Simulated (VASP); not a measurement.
Input for VASP

**INCAR**
```
SYSTEM = AlN
PREC = Accurate
ENCUT = 520
EDIFF = 1E-6
NELM = 100
ALGO = Normal
LREAL = .FALSE.
LASPH = .TRUE.
ISMEAR = 0
SIGMA = 0.05
GGA = PE
LWAVE = .FALSE.
LCHARG = .FALSE.
ISIF = 2
```

KPOINTS:
```
Automatic mesh
0
Monkhorst-Pack
8 7 4
0 0 0
```

### POSCAR
```
AlN
1
    0.0000000000     2.2338000000     2.2338000000
    2.2338000000     0.0000000000     2.2338000000
    2.2338000000     2.2338000000     0.0000000000
Al N
1 1
Direct
  0.0000000000   0.0000000000   0.0000000000
  0.2500000000   0.2500000000   0.2500000000
```

POTCAR, in this order: Al N (PBE.64 set). Program: vasp_std.

Output of the run:

**standard output**
```
 POSCAR found type information on POSCAR AlN
 POSCAR found :  2 types and       2 ions
 Reading from existing POTCAR
 Reading from existing POTCAR
 LDA part: xc-table for (Slater+PW92), standard interpolation

 -----------------------------------------------------------------------------
|                                                                             |
|           W    W    AA    RRRRR   N    N  II  N    N   GGGG   !!!           |
|           W    W   A  A   R    R  NN   N  II  NN   N  G    G  !!!           |
|           W    W  A    A  R    R  N N  N  II  N N  N  G       !!!           |
|           W WW W  AAAAAA  RRRRR   N  N N  II  N  N N  G  GGG   !            |
|           WW  WW  A    A  R   R   N   NN  II  N   NN  G    G                |
|           W    W  A    A  R    R  N    N  II  N    N   GGGG   !!!           |
|                                                                             |
|     Your reciprocal lattice and k-lattice belong to different lattice       |
|     classes:                                                                |
|                                                                             |
|        The reciprocal lattice is body-centered cubic,                       |
|        whereas your k-lattice is triclinic.                                 |
|                                                                             |
|     Results are often still useful ...                                      |
|                                                                             |
 -----------------------------------------------------------------------------

 POSCAR, INCAR and KPOINTS ok, starting setup
 WAVECAR not read
 entering main loop
       N       E                     dE             d eps       ncg     rms          rms(c)
DAV:   1     0.982734759341E+01    0.98273E+01   -0.39908E+03  1896   0.823E+02
DAV:   2    -0.165127647826E+02   -0.26340E+02   -0.24853E+02  2344   0.139E+02
DAV:   3    -0.170827033215E+02   -0.56994E+00   -0.56994E+00  2080   0.260E+01
DAV:   4    -0.170846726186E+02   -0.19693E-02   -0.19693E-02  2712   0.146E+00
DAV:   5    -0.170846771275E+02   -0.45089E-05   -0.45089E-05  2176   0.516E-02    0.832E+00
DAV:   6    -0.148412939276E+02    0.22434E+01   -0.13836E+01  1912   0.234E+01    0.287E+00
DAV:   7    -0.148350031416E+02    0.62908E-02   -0.93421E-02  1832   0.332E+00    0.192E+00
DAV:   8    -0.148288993420E+02    0.61038E-02   -0.21155E-02  2096   0.200E+00    0.432E-01
DAV:   9    -0.148284679398E+02    0.43140E-03   -0.11177E-03  2696   0.265E-01    0.209E-01
DAV:  10    -0.148285792604E+02   -0.11132E-03   -0.32822E-04  1944   0.152E-01    0.363E-02
DAV:  11    -0.148285770400E+02    0.22204E-05   -0.72848E-06  2224   0.215E-02    0.170E-02
DAV:  12    -0.148285770906E+02   -0.50561E-07   -0.16788E-06  1872   0.121E-02
   1 F= -.14828577E+02 E0= -.14828577E+02  d E =-.136204E-17
```

File OUTCAR:
```
------------------------ aborting loop because EDIFF is reached ----------------------------------------
  FORCE on cell =-STRESS in cart. coord.  units (eV):
  Direction    XX          YY          ZZ          XY          YZ          ZX
  --------------------------------------------------------------------------------------
  Total       -1.1111304     -1.1111304     -1.1111304      0.0000000     -0.0000000      0.0000000
  in kB      -79.8569542    -79.8569542    -79.8569542      0.0000000     -0.0000000      0.0000000
  external PRESSURE =     -79.8569542 kB  Pullay stress =       0.0000000 kB
  volume of cell :       22.29
      direct lattice vectors                 reciprocal lattice vectors
     0.000000000  2.233800000  2.233800000    -0.223833826  0.223833826  0.223833826
     2.233800000  0.000000000  2.233800000     0.223833826 -0.223833826  0.223833826
     2.233800000  2.233800000  0.000000000     0.223833826  0.223833826 -0.223833826
  FREE ENERGIE OF THE ION-ELECTRON SYSTEM (eV)
  ---------------------------------------------------
  free  energy   TOTEN  =       -14.8285770906 eV

  energy  without entropy=      -14.8285770906  energy(sigma->0) =      -14.82857709
```
(Selected blocks of OUTCAR.)

### Question
From input and log, find the fault in this run and mend it.

### Answer
The cause: the mesh has unequal divisions along equivalent axes and breaks the lattice's symmetry. The run ends without an error. Against the sound run, the energy per atom (σ→0) drops by 0.003 eV/atom; the pressure hardly moves; the band gap read from the mesh's k-points rises by 0.57 eV, only because this mesh misses Γ and X, where the band edges lie. To mend it, correct KPOINTS.
### KPOINTS
```
Automatic mesh
0
Gamma
8 8 8
0 0 0
```
The mended run (PBE GGA, plane waves, VASP's PBE PAW potentials (set 64)) converges, and its OSZICAR ends with
```
   1 F= -.14822460E+02 E0= -.14822460E+02  d E =-.577249E-16
```

The compound is AlN in the zinc blende structure, a metastable form; wurtzite is the usual one. The cell was not relaxed at this level.
